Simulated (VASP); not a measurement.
# Mo3WSe8 (Pmm2) in VASP: single point with PBE

Aim: the single point of Mo3WSe8 with PBE.

Everything below comes from runs of VASP 6.6.1. Logs are shortened: lines on timing, memory, paths and dates and some standing lists are left out, and cuts for length are marked.

## (1) The cell of the first run

Symmetry: Pmm2, No. 25, orthorhombic system. The conventional cell has a = 3.304 Å, b = 13.105 Å, c = 5.724 Å, α = 90.00°, β = 90.00°, γ = 90.00°. Within 3.4 Å of W (site symmetry mm2) lie 6 Se at 2.52 to 2.53 Å and 4 Mo at 3.29 to 3.32 Å and 2 W at 3.30 Å. Within 3.4 Å of Mo (site symmetry mm2) lie 6 Se at 2.53 Å and 6 Mo at 3.30 Å. Mo (site symmetry mm2) has 6 Se at 2.53 Å and 4 W at 3.29 to 3.32 Å and 2 Mo at 3.30 Å within 3.4 Å. Mo (site symmetry mm2) has 6 Se at 2.53 Å and 6 Mo at 3.30 Å within 3.4 Å. Within 3.4 Å of Se (site symmetry m) lie 2 W at 2.53 Å and 1 Mo at 2.53 Å and 7 Se at 3.30 to 3.32 Å. Se (site symmetry m) has 3 Mo at 2.53 Å and 7 Se at 3.30 to 3.32 Å within 3.4 Å. Se (site symmetry m) has 1 W at 2.52 Å and 2 Mo at 2.53 Å and 7 Se at 3.30 to 3.32 Å within 3.4 Å. Se (site symmetry m) has 3 Mo at 2.53 Å and 7 Se at 3.30 to 3.31 Å within 3.4 Å.

## (2) Single point, PBE

INCAR

```
SYSTEM = Mo3WSe8
ALGO = Normal
EDIFF = 1E-6
ENCUT = 500
GGA = PE
GGA_COMPAT = .FALSE.
ISIF = 2
ISMEAR = -1
LASPH = .TRUE.
LCHARG = .FALSE.
LREAL = .FALSE.
LWAVE = .FALSE.
NBANDS = 64
NELM = 120
PREC = Accurate
SIGMA = 0.02
```

KPOINTS

```
k-points
0
G
  8 2 4
  0 0 0
```

POSCAR

```
Mo3WSe8
1.0
    3.3040598479      0.0000000000      0.0000000000
    0.0000000000     13.1047294240      0.0000000000
    0.0000000000      0.0000000000      5.7238957777
W Mo Se
1 3 8
Direct
    0.5000000000      0.5000000000      0.8345117874
    0.0000000000      0.0000000000      0.6666586212
    0.0000000000      0.5000000000      0.3322375337
    0.5000000000      0.0000000000      0.1666707361
    0.0000000000      0.6265616895      0.6667986962
    0.5000000000      0.1264822335      0.8333661295
    0.0000000000      0.3734383105      0.6667986962
    0.5000000000      0.8735177665      0.8333661295
    0.5000000000      0.6268367057      0.1664584869
    0.0000000000      0.1264737105      0.3333373332
    0.5000000000      0.3731632943      0.1664584869
    0.0000000000      0.8735262895      0.3333373332
```

Potentials or basis: VASP PAW PBE potentials, release 64 (W_sv, Mo_sv, Se).

Run with:

```console
$ cat potpaw_PBE.64/W_sv/POTCAR potpaw_PBE.64/Mo_sv/POTCAR potpaw_PBE.64/Se/POTCAR > POTCAR
$ mpirun -np 1 vasp_std > vasp.out
```

OUTCAR:

```text
SYSTEM = Mo3WSe8
   EDIFF = 1E-6
   ENCUT = 500
   GGA = PE
   ISIF = 2
   ISMEAR = -1
   LASPH = .TRUE.
   LREAL = .FALSE.
   NELM = 120
   PREC = Accurate

 ion  position               nearest neighbor table
   1  0.500  0.500  0.835-   9 2.52  11 2.52   5 2.53   7 2.53   5 2.53   7 2.53   3 3.29   3 3.29
                             3 3.32   3 3.32
   2  0.000  0.000  0.667-  10 2.53  12 2.53   6 2.53   8 2.53   6 2.53   8 2.53   4 3.30   4 3.30
                             4 3.30   4 3.30
   3  0.000  0.500  0.332-   9 2.53  11 2.53   9 2.53  11 2.53   5 2.53   7 2.53   1 3.29   1 3.29
                             1 3.32   1 3.32
   4  0.500  0.000  0.167-  10 2.53  12 2.53  10 2.53  12 2.53   6 2.53   8 2.53   2 3.30   2 3.30
                             2 3.30   2 3.30
   5  0.000  0.627  0.667-   1 2.53   1 2.53   3 2.53
   6  0.500  0.126  0.833-   4 2.53   2 2.53   2 2.53
   7  0.000  0.373  0.667-   1 2.53   1 2.53   3 2.53
   8  0.500  0.874  0.833-   4 2.53   2 2.53   2 2.53
   9  0.500  0.627  0.166-   1 2.52   3 2.53   3 2.53
  10  0.000  0.126  0.333-   4 2.53   4 2.53   2 2.53
  11  0.500  0.373  0.166-   1 2.52   3 2.53   3 2.53
  12  0.000  0.874  0.333-   4 2.53   4 2.53   2 2.53

  LATTYP: Found a simple orthorhombic cell.
 ALAT       =     3.3040598479
 B/A-ratio  =     1.7323825963
 C/A-ratio  =     3.9662506211

  Lattice vectors:

 A1 = (  -3.3040598479,   0.0000000000,   0.0000000000)
 A2 = (   0.0000000000,   0.0000000000,   5.7238957777)
 A3 = (   0.0000000000,  13.1047294240,   0.0000000000)

Analysis of symmetry for initial positions (statically):
=====================================================================
 Subroutine PRICEL returns:
 Original cell was already a primitive cell.

 Routine SETGRP: Setting up the symmetry group for a
 simple orthorhombic supercell.

 Subroutine GETGRP returns: Found  4 space group operations
 (whereof  4 operations were pure point group operations)
 out of a pool of  8 trial point group operations.

The static configuration has the point symmetry C_2v.

Analysis of symmetry for dynamics (positions and initial velocities):
=====================================================================
 Subroutine PRICEL returns:
 Original cell was already a primitive cell.

 Routine SETGRP: Setting up the symmetry group for a
 simple orthorhombic supercell.

 Subroutine GETGRP returns: Found  4 space group operations
 (whereof  4 operations were pure point group operations)
 out of a pool of  8 trial point group operations.

The dynamic configuration has the point symmetry C_2v.

 Subroutine INISYM returns: Found  4 space group operations
 (whereof  4 operations are pure point group operations),
 and found     1 'primitive' translations

----------------------------------------------------------------------------------------

                                     Primitive cell

  volume of cell :     247.8379

  direct lattice vectors                    reciprocal lattice vectors
     3.304059848  0.000000000  0.000000000     0.302657956  0.000000000  0.000000000
     0.000000000 13.104729424  0.000000000     0.000000000  0.076308329  0.000000000
     0.000000000  0.000000000  5.723895778     0.000000000  0.000000000  0.174706186

  length of vectors
     3.304059848 13.104729424  5.723895778     0.302657956  0.076308329  0.174706186

  position of ions in fractional coordinates (direct lattice)
     0.500000000  0.500000000  0.834511787
     0.000000000  0.000000000  0.666658621
     0.000000000  0.500000000  0.332237534
     0.500000000  0.000000000  0.166670736
     0.000000000  0.626561690  0.666798696
     0.500000000  0.126482233  0.833366129
     0.000000000  0.373438310  0.666798696
     0.500000000  0.873517767  0.833366129
     0.500000000  0.626836706  0.166458487
     0.000000000  0.126473711  0.333337333
     0.500000000  0.373163294  0.166458487
     0.000000000  0.873526289  0.333337333

  ion indices of the primitive-cell ions
   primitive index   ion index
                 1           1
                 2           2
                 3           3
                 4           4
                 5           5
                 6           6
                 7           7
                 8           8
                 9           9
                10          10
                11          11
                12          12

----------------------------------------------------------------------------------------

 KPOINTS: k-points

Automatic generation of k-mesh.
 Grid dimensions read from file:
 generate k-points for:    8    2    4

 Generating k-lattice:

  Cartesian coordinates                     Fractional coordinates (reciprocal lattice)
     0.037832244  0.000000000  0.000000000     0.125000000  0.000000000  0.000000000
     0.000000000  0.038154164  0.000000000     0.000000000  0.500000000  0.000000000
     0.000000000  0.000000000  0.043676546     0.000000000  0.000000000  0.250000000

  Length of vectors
     0.037832244  0.038154164  0.043676546

  Shift w.r.t. Gamma in fractional coordinates (k-lattice)
     0.000000000  0.000000000  0.000000000

 Subroutine IBZKPT returns following result:
 ===========================================

 Found     30 irreducible k-points:

 Following reciprocal coordinates:
            Coordinates               Weight
  0.000000  0.000000  0.000000      1.000000
  0.125000  0.000000  0.000000      2.000000
  0.250000  0.000000  0.000000      2.000000
  0.375000  0.000000  0.000000      2.000000
  0.500000  0.000000  0.000000      1.000000
  0.000000  0.500000  0.000000      1.000000
[... 16 lines left out ...]
  0.250000  0.000000  0.500000      2.000000
  0.375000  0.000000  0.500000      2.000000
 [... further k-points ...]
   k-points           NKPTS =     30   k-points in BZ     NKDIM =     30   number of bands    NBANDS=     64
   number of dos      NEDOS =    301   number of ions     NIONS =     12
   total plane-waves  NPLWV =  96768
   dimension x,y,z NGX =    24 NGY =   96 NGZ =   42
   dimension x,y,z NGXF=    48 NGYF=  192 NGZF=   84
   ions per type =               1   3   8
   NGX,Y,Z   is equivalent  to a cutoff of  12.08, 12.18, 12.20 a.u.
   NGXF,Y,Z  is equivalent  to a cutoff of  24.15, 24.36, 24.40 a.u.
 SYSTEM =  Mo3WSe8
   PREC   = accura    normal or accurate (medium, high low for compatibility)
   ISTART =      0    job   : 0-new  1-cont  2-samecut
   ICHARG =      2    charge: 1-file 2-atom 10-const
   ISPIN  =      1    spin polarized calculation?
   LNONCOLLINEAR =      F non collinear calculations
   LSORBIT =      F    spin-orbit coupling
   LASPH  =      T    aspherical Exc in radial PAW
   ENCUT  =  500.0 eV  36.75 Ry    6.06 a.u.   6.02 23.89 10.44*2*pi/ulx,y,z
   NELM   =    120;   NELMIN=  2; NELMDL= -5     # of ELM steps
   EDIFF  = 0.1E-05   stopping-criterion for ELM
   LREAL  =      F    real-space projection
   EDIFFG = 0.1E-04   stopping-criterion for IOM
   NSW    =      0    number of steps for IOM
   IBRION =     -1    ionic relax: 0-MD 1-quasi-New 2-CG
   NFREE  =      0    steps in history (QN), initial steepest desc. (CG)
   ISIF   =      2    stress and relaxation
   ISYM   =      2    0-nonsym 1-usesym 2-fastsym
   POTIM  = 0.5000    time-step for ionic-motion
   TEBEG  =    0.0;   TEEND  =   0.0 temperature during run
   PSTRESS=    0.0 pullay stress
   NELECT =     104.0000    total number of electrons
   NUPDOWN=      -1.0000    fix difference up-down
   EMIN   =  10.00;   EMAX   =-10.00  energy-range for DOS
   EFERMI =   0.00;   METHOD = LEGACY
   ISMEAR =    -1;   SIGMA  =   0.02  broadening in eV -4-tet -1-fermi 0-gaus
   EFERMI_NEDOS =   21; number of points for ismear=-14 and -15
   IALGO  =     38    algorithm
   IMIX   =      4    mixing-type and parameters
     AMIX     =   0.40;   BMIX     =  1.00
     AMIX_MAG =   1.60;   BMIX_MAG =  1.00
  volume/ion in A,a.u.               =      20.65       139.37
  Fermi-wavevector in a.u.,A,eV,Ry     =   1.225641  2.316126 20.438625  1.502197
  Thomas-Fermi vector in A             =   2.360672
   LORBIT       =      0    0 simple, 1 ext, 2 COOP (PROOUT), +10 PAW based schemes
   GGA     = PE    functional components
   LHFCALC =     F    Hartree Fock is set to
   AEXX    =    0.0000 exact exchange contribution
   IVDW    =     0    specifies the selected vdW correction
   LEPSILON=     F    determine dielectric tensor
   LRPA    =     F    only Hartree local field effects (RPA)
 non-spin polarized calculation
  energy-cutoff  :      500.00
  volume of cell :      247.84
 maximum number of plane-waves:      6344
   NGX = 13   NGY = 47   NGZ = 21

 number of electron     104.0000004 magnetization

 Free energy of the ion-electron system (eV)
  ---------------------------------------------------
  ext. energy  EPLUGINS =         0.00000000
  ---------------------------------------------------
  free energy    TOTEN  =       -81.44236311 eV

  energy without entropy =      -81.44236311  energy(sigma->0) =      -81.44236311

 E-fermi :   6.6215     XC(G=0): -10.5591

 val. band max:        6.1302113708   @ k =   0.0000   0.0000   0.0000
 cond. band min:       7.0502608883   @ k =   0.3750   0.0000   0.0000
 fundamental gap:      0.9200495175
 Fermi energy:         6.6214852338

 k-point     1 :       0.0000    0.0000    0.0000
  band No.  band energies     occupation
      1     -68.1692      2.00000
      2     -55.0784      2.00000
      3     -55.0554      2.00000
      4     -55.0052      2.00000
      5     -32.4196      2.00000
      6     -32.3886      2.00000
[... 56 lines left out ...]
     63       8.9783      0.00000
     64       9.0142      0.00000

 k-point     2 :       0.1250    0.0000    0.0000
  band No.  band energies     occupation
      1     -68.1685      2.00000
      2     -55.0758      2.00000
      3     -55.0546      2.00000
      4     -55.0035      2.00000
      5     -32.4169      2.00000
      6     -32.3854      2.00000
[... 1530 lines left out ...]
     63       9.4159      0.00000
     64       9.5486      0.00000

 [... further k-points ...]

------------------------ aborting loop because EDIFF is reached ----------------------------------------

  FORCE on cell =-STRESS in cart. coord.  units (eV):
  Direction    XX          YY          ZZ          XY          YZ          ZX
  --------------------------------------------------------------------------------------
  -------------------------------------------------------------------------------------
  Total        3.8859513      6.4649592      3.8902529      0.0000000      0.0000000      0.0000000
  in kB       25.1211930     41.7934952     25.1490009      0.0000000      0.0000000      0.0000000
  external PRESSURE =      30.6878964 kB  Pullay stress =       0.0000000 kB

 VOLUME and BASIS-vectors are now :
 -----------------------------------------------------------------------------
  energy-cutoff  :      500.00
  volume of cell :      247.84
      direct lattice vectors                 reciprocal lattice vectors
     3.304059848  0.000000000  0.000000000     0.302657956  0.000000000  0.000000000
     0.000000000 13.104729424  0.000000000     0.000000000  0.076308329  0.000000000
     0.000000000  0.000000000  5.723895778     0.000000000  0.000000000  0.174706186

 POSITION                                       TOTAL-FORCE (eV/Angst)
 -----------------------------------------------------------------------------------
      1.65203      6.55236      4.77666        -0.000000      0.000000     -0.009461
      0.00000      0.00000      3.81588        -0.000000      0.000000     -0.000347
      0.00000      6.55236      1.90169        -0.000000      0.000000      0.009616
      1.65203      0.00000      0.95401        -0.000000      0.000000     -0.000402
      0.00000      8.21092      3.81669         0.000000      0.294052     -0.041146
      1.65203      1.65752      4.77010        -0.000000      0.233802      0.000323
      0.00000      4.89381      3.81669         0.000000     -0.294052     -0.041146
      1.65203     11.44721      4.77010         0.000000     -0.233802      0.000323
      1.65203      8.21453      0.95279        -0.000000      0.266174      0.041070
      0.00000      1.65740      1.90799        -0.000000      0.234079      0.000049
      1.65203      4.89020      0.95279        -0.000000     -0.266174      0.041070
      0.00000     11.44733      1.90799        -0.000000     -0.234079      0.000049
 -----------------------------------------------------------------------------------
    total drift:                                0.000000      0.000000     -0.000093

  FREE ENERGIE OF THE ION-ELECTRON SYSTEM (eV)
  ---------------------------------------------------
  free  energy   TOTEN  =       -81.4423631057 eV

  energy  without entropy=      -81.4423631057  energy(sigma->0) =      -81.44236311
```

It took 14 min on 1 thread of AMD EPYC 7R43 (Zen 3), shared host; peak memory 0.49 GiB.

What came out:

```
Free energy            : -81.4424 eV
Pressure               : 3.1 GPa
Largest force          : 0.297 eV/Å
Band gap on the k mesh : 0.92 eV (least direct gap 1.23 eV)
```

Forces on the atoms (eV/Å):
```
W    0.000  0.000 -0.009
Mo   0.000  0.000  0.000
Mo   0.000  0.000  0.010
Mo   0.000  0.000  0.000
Se   0.000  0.294 -0.041
Se   0.000  0.234  0.000
Se   0.000 -0.294 -0.041
Se   0.000 -0.234  0.000
Se   0.000  0.266  0.041
Se   0.000  0.234  0.000
Se   0.000 -0.266  0.041
Se   0.000 -0.234  0.000
```

Caveat: the cell stands under pressure; spin-orbit coupling is left out, which moves the levels of the heavy elements; this functional lacks dispersion, which binds layers or chains, so the pressure and a relaxed spacing across them are unreliable. A k mesh can miss the band edges.
